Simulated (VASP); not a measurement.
All values below come from PBE GGA, VASP's PBE PAW potentials (set 64) (plane waves; VASP).

The input files of a VASP run:

File KPOINTS:
```
Automatic mesh
0
Gamma
14 14 2
0 0 0
```

POSCAR:
```
Ir, (111) planes slid
19.9532250
  0.1360827636   0.0000000000   0.0000000000
 -0.0680413818   0.1178511243   0.0000000000
 -0.0170103329  -0.0098209187   1.0000000000
Ir
9
Cart
  0.0000000680  -0.0000000393   0.0001000000
  0.0680414002   0.0392837189   0.1112110000
 -0.0000000312   0.0785674770   0.2223220000
 -0.0000000128  -0.0000000070   0.3334330000
  0.0680413193   0.0392837511   0.4445440000
  0.0000000750   0.0785673816   0.5556560000
  0.0000000254   0.0000000154   0.6667670000
  0.0680414255   0.0392836557   0.7778780000
 -0.0000000059   0.0785674138   0.8889890000
```

### INCAR
```
LCHARG=.False.
ISMEAR=1
LORBIT=11   ! lm-projected
SYMPREC=1E-4
SYSTEM=Ir, (111) planes slid
GGA=PE
LMAXMIX=6   ! l cut-off of mixed one-centre charges
NELM=100   ! most electronic steps
NELMIN=4
LWAVE=.False.
ALGO=Normal
LREAL=Auto   ! projection in real space or not
LASPH=.True.
EDIFF=1E-6
SIGMA=0.1   ! width (eV)
PREC=Normal
ENCUT=400
LVHAR=.True.
```

POTCAR, in this order: Ir (PBE.64 set). Program: vasp_std. Read from the step before: WAVECAR.

### Question
What will the output report for the number of irreducible k-points (NKPTS), largest plane-wave count, number of space-group operations, FFT grid (NGX, NGY, NGZ)?

### Answer

```yaml
number of irreducible k-points (NKPTS): 114
largest_plane_wave_count: 2366
number_of_space_group_operations: 4
FFT grid (NGX, NGY, NGZ): 14 × 14 × 98
```

The cell is a supercell, built from Ir (fcc). VASP warned that the highest band is occupied, so more bands are needed.
